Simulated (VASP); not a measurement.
All values below come from PBE GGA with D3 dispersion (Becke-Johnson damping), VASP's PBE PAW potentials (set 64) (plane waves; VASP).

Input for VASP

File KPOINTS:
```
Automatic
0
Gamma
 4 4 1
```

INCAR:
```
SYSTEM  =  C on Ir
PREC  =  Normal; ENCUT  =  450; LREAL  =  Auto
LASPH  =  .True.; SYMPREC  =  1E-4
EDIFF  =  1E-6; NELM  =  100; NELMIN  =  4
ALGO  =  Normal; LMAXMIX  =  6
ISMEAR  =  1; SIGMA  =  0.1
GGA  =  PE; IVDW  =  12
LWAVE  =  .False.; LCHARG  =  .False.; LORBIT  =  11
LVHAR  =  .True.
DIPOL  =  0.5 0.5 0.5
LDIPOL  =  .True.; IDIPOL  =  3
```

### POSCAR
```
C on Ir
1
    7.3799990000     0.0000000000     0.0000000000
   -3.6900000000     6.3912670000     0.0000000000
    0.0000000000     0.0000000000    24.5510750000
Ir C
28 18
Direct
  0.0000000000   0.0000000000   0.3037967475
  0.2381609658   0.0476697588   0.3916336900
  0.1905018740   0.2379233608   0.4796057920
  0.0000000000   0.0000000000   0.5675842954
  0.1429714588   0.4285429769   0.3037194124
  0.3810007607   0.4762042809   0.3915866755
  0.3333330000   0.6666670000   0.4796942381
  0.1428061052   0.4282481384   0.5676012058
  0.2855715182   0.8570285412   0.3037194124
  0.5237957191   0.9047964797   0.3915866755
  0.4759419717   0.0950240095   0.4796684209
  0.2854420332   0.8571938948   0.5676012058
  0.4284945876   0.2855276291   0.3037187520
  0.6666670000   0.3333330000   0.3916765098
  0.6190820376   0.5240580283   0.4796684209
  0.4289483293   0.2866102875   0.5673909157
  0.5714570231   0.7144284818   0.3037194124
  0.8095087930   0.7618390342   0.3916336900
  0.7620766392   0.9525785130   0.4796057920
  0.5717518616   0.7145579668   0.5676012058
  0.7144723709   0.1429669585   0.3037187520
  0.9523302412   0.1904912070   0.3916336900
  0.9049759905   0.3809179624   0.4796684209
  0.7133897125   0.1423380419   0.5673909157
  0.8570330415   0.5715054124   0.3037187520
  0.0952035203   0.6189992393   0.3915866755
  0.0474214870   0.8094981260   0.4796057920
  0.8576619581   0.5710516707   0.5673909157
  0.3333728030   0.3331700373   0.7027702115
  0.2222154658   0.4444687575   0.7024470729
  0.3333330000   0.6666670000   0.7026222248
  0.2222532916   0.7777845342   0.7024470729
  0.3335153073   0.0001389495   0.7028027375
  0.2223677821   0.1111406992   0.7026176183
  0.6666670000   0.3333330000   0.7036280610
  0.5555666566   0.4443124609   0.7032659187
  0.6666236422   0.6664846927   0.7028027375
  0.5555312425   0.7777467084   0.7024470729
  0.6668299627   0.0002027658   0.7027702115
  0.5556875391   0.1112531958   0.7032659187
  0.9998610505   0.3333763578   0.7028027375
  0.8887468042   0.4444333434   0.7032659187
  0.9997972342   0.6666271970   0.7027702115
  0.8887729171   0.7776322179   0.7026176183
  0.0000000000   0.0000000000   0.7020706541
  0.8888593008   0.1112270829   0.7026176183
```

POTCAR, in this order: Ir C (PBE.64 set). Program: vasp_std. Read from the step before: WAVECAR.

Output

**OSZICAR**
```
       N       E                     dE             d eps       ncg     rms          rms(c)
DAV:   1    -0.399334117290E+03   -0.39933E+03   -0.10421E-02  2920   0.376E-01    0.669E-01
DAV:   2    -0.400724939282E+03   -0.13908E+01   -0.23126E+00  2952   0.699E+00    0.107E+01
DAV:   3    -0.399331616823E+03    0.13933E+01   -0.13409E+00  2912   0.595E+00    0.575E-01
DAV:   4    -0.399329254080E+03    0.23627E-02   -0.49368E-02  2336   0.590E-01    0.261E-01
DAV:   5    -0.399329510427E+03   -0.25635E-03   -0.53085E-03  2238   0.299E-01    0.211E-01
DAV:   6    -0.399328989730E+03    0.52070E-03   -0.12150E-03  2118   0.180E-01    0.389E-02
DAV:   7    -0.399328989431E+03    0.29964E-06   -0.15626E-04  1944   0.394E-02    0.359E-02
DAV:   8    -0.399328991563E+03   -0.21325E-05   -0.13629E-05  2136   0.125E-02    0.374E-02
DAV:   9    -0.399328980995E+03    0.10568E-04   -0.41651E-06  1152   0.927E-03    0.232E-02
DAV:  10    -0.399328980452E+03    0.54324E-06   -0.69500E-06  1688   0.116E-02
   1 F= -.41729288E+03 E0= -.41728028E+03  d E =-.378144E-01
```

OUTCAR:
```
------------------------ aborting loop because EDIFF is reached ----------------------------------------
 Edisp (eV)  -17.96390
  FORCE on cell =-STRESS in cart. coord.  units (eV):
  Direction    XX          YY          ZZ          XY          YZ          ZX
  --------------------------------------------------------------------------------------
  Total     -65.55517   -65.55518     0.11468     0.00001    -0.00000     0.00000
  in kB     -90.69927   -90.69928     0.15866     0.00001    -0.00000     0.00000
  external pressure =      -60.41 kB  Pullay stress =        0.00 kB
  volume of cell :     1158.01
      direct lattice vectors                 reciprocal lattice vectors
     7.379999000  0.000000000  0.000000000     0.135501373  0.078231760  0.000000000
    -3.690000000  6.391267000  0.000000000     0.000000000  0.156463499  0.000000000
     0.000000000  0.000000000 24.551075000     0.000000000  0.000000000  0.040731414
 POSITION                                       TOTAL-FORCE (eV/Angst)
 -----------------------------------------------------------------------------------
      0.00000      0.00000      7.45854         0.000000     -0.000000     -0.000324
      1.58173      0.30467      9.61503         0.003752      0.005397     -0.018069
      0.52797      1.52063     11.77484        -0.003658      0.000958      0.002501
      0.00000      0.00000     13.93480         0.000000     -0.000000     -0.003974
     -0.52619      2.73893      7.45664        -0.001940     -0.006274     -0.001521
      1.05459      3.04355      9.61387        -0.015124     -0.007470     -0.011687
     -0.00000      4.26085     11.77701         0.000000     -0.000000      0.016241
     -0.52633      2.73705     13.93522         0.000217      0.000558     -0.021906
     -1.05492      5.47750      7.45664        -0.004463      0.004817     -0.001521
      0.52691      5.78280      9.61387         0.014031     -0.009363     -0.011687
      3.16181      0.60732     11.77638         0.000112      0.006128      0.000533
     -1.05648      5.47856     13.93522         0.000374     -0.000467     -0.021906
      2.10869      1.82488      7.45662        -0.005191     -0.000434      0.001550
      3.69000      2.13042      9.61608         0.000000     -0.000000     -0.017568
      2.63505      3.34939     11.77638         0.005250     -0.003161      0.000533
      2.10805      1.83180     13.93006        -0.005713     -0.003487     -0.011185
      1.58111      4.56610      7.45664         0.006403      0.001457     -0.001521
      3.16299      4.86912      9.61503         0.002798     -0.005948     -0.018069
      2.10911      6.08818     11.77484         0.001000     -0.003647      0.002501
      1.58281      4.56693     13.93522        -0.000592     -0.000091     -0.021906
      4.74526      0.91374      7.45662         0.002971     -0.004279      0.001550
      6.32528      1.21748      9.61503        -0.006550      0.000551     -0.018069
      5.27313      2.43455     11.77638        -0.005363     -0.002966      0.000533
      4.73959      0.90972     13.93006         0.005877     -0.003204     -0.011185
      4.21605      3.65264      7.45662         0.002220      0.004712      0.001550
     -1.58151      3.95619      9.61387         0.001093      0.016833     -0.011687
     -2.63708      5.17372     11.77484         0.002658      0.002689      0.002501
      4.22236      3.64974     13.93006        -0.000164      0.006691     -0.011185
      1.23089      2.12938     17.25376        -0.015876      0.016220      0.011475
     -0.00014      2.84072     17.24583         0.014355      0.005562     -0.005073
     -0.00000      4.26085     17.25013         0.000000     -0.000000      0.014771
     -1.22980      4.97103     17.24583        -0.002361     -0.015213     -0.005073
      2.46083      0.00089     17.25456        -0.005822      0.006462      0.005714
      1.23096      0.71033     17.25002         0.013483     -0.004196      0.021737
      3.69000      2.13042     17.27483         0.000000     -0.000000      0.027505
      2.46057      2.83972     17.26593         0.002031      0.003433      0.020122
      2.46035      4.25968     17.25456         0.008508      0.001811      0.005714
      1.22993      4.97079     17.24583        -0.011995      0.009651     -0.005073
      4.92046      0.00130     17.25376        -0.006109     -0.021859      0.011475
      3.69045      0.71105     17.26593        -0.003988      0.000042      0.020122
      6.14881      2.13070     17.25456        -0.002685     -0.008274      0.005714
      4.91899      2.84049     17.26593         0.001957     -0.003475      0.020122
      4.91865      4.26059     17.25376         0.021985      0.005639      0.011475
      3.68968      4.97006     17.25002        -0.010375     -0.009579      0.021737
      0.00000      0.00000     17.23659         0.000000     -0.000000     -0.019223
      6.14935      0.71088     17.25002        -0.003108      0.013775      0.021737
 -----------------------------------------------------------------------------------
    total drift:                               -0.002092      0.001208     -0.031061
  FREE ENERGIE OF THE ION-ELECTRON SYSTEM (eV)
  ---------------------------------------------------
  free  energy   TOTEN  =      -417.2928815175 eV

  energy  without entropy=     -417.2550671516  energy(sigma->0) =     -417.28027673

 total charge

# of ion       s       p       d       tot
------------------------------------------
    1        0.647   0.523   6.880   8.050
    2        0.653   0.698   6.920   8.271
    3        0.653   0.698   6.921   8.272
    4        0.647   0.526   6.894   8.067
    5        0.647   0.522   6.880   8.048
    6        0.653   0.697   6.920   8.270
    7        0.652   0.696   6.920   8.269
    8        0.647   0.526   6.895   8.068
    9        0.647   0.522   6.880   8.048
   10        0.653   0.697   6.920   8.270
   11        0.653   0.698   6.921   8.272
   12        0.647   0.526   6.895   8.068
   13        0.647   0.522   6.879   8.048
   14        0.653   0.697   6.920   8.269
   15        0.653   0.698   6.921   8.272
   16        0.648   0.526   6.898   8.073
   17        0.647   0.522   6.880   8.048
   18        0.653   0.698   6.920   8.271
   19        0.653   0.698   6.921   8.272
   20        0.647   0.526   6.895   8.068
   21        0.647   0.522   6.879   8.048
   22        0.653   0.698   6.920   8.271
   23        0.653   0.698   6.921   8.272
   24        0.648   0.526   6.898   8.073
   25        0.647   0.522   6.879   8.048
   26        0.653   0.697   6.920   8.270
   27        0.653   0.698   6.921   8.272
   28        0.648   0.526   6.898   8.073
   29        0.867   1.791   0.000   2.659
   30        0.867   1.789   0.000   2.656
   31        0.867   1.792   0.000   2.659
   32        0.867   1.789   0.000   2.656
   33        0.867   1.791   0.000   2.658
   34        0.868   1.792   0.000   2.659
   35        0.868   1.794   0.000   2.662
   36        0.867   1.793   0.000   2.660
   37        0.867   1.791   0.000   2.658
...
```
(Selected blocks of OUTCAR.)

At this cut-off the stress carries a Pulay error, which pulls relaxed volumes low.

The cell is a stack of two materials on one in-plane lattice.
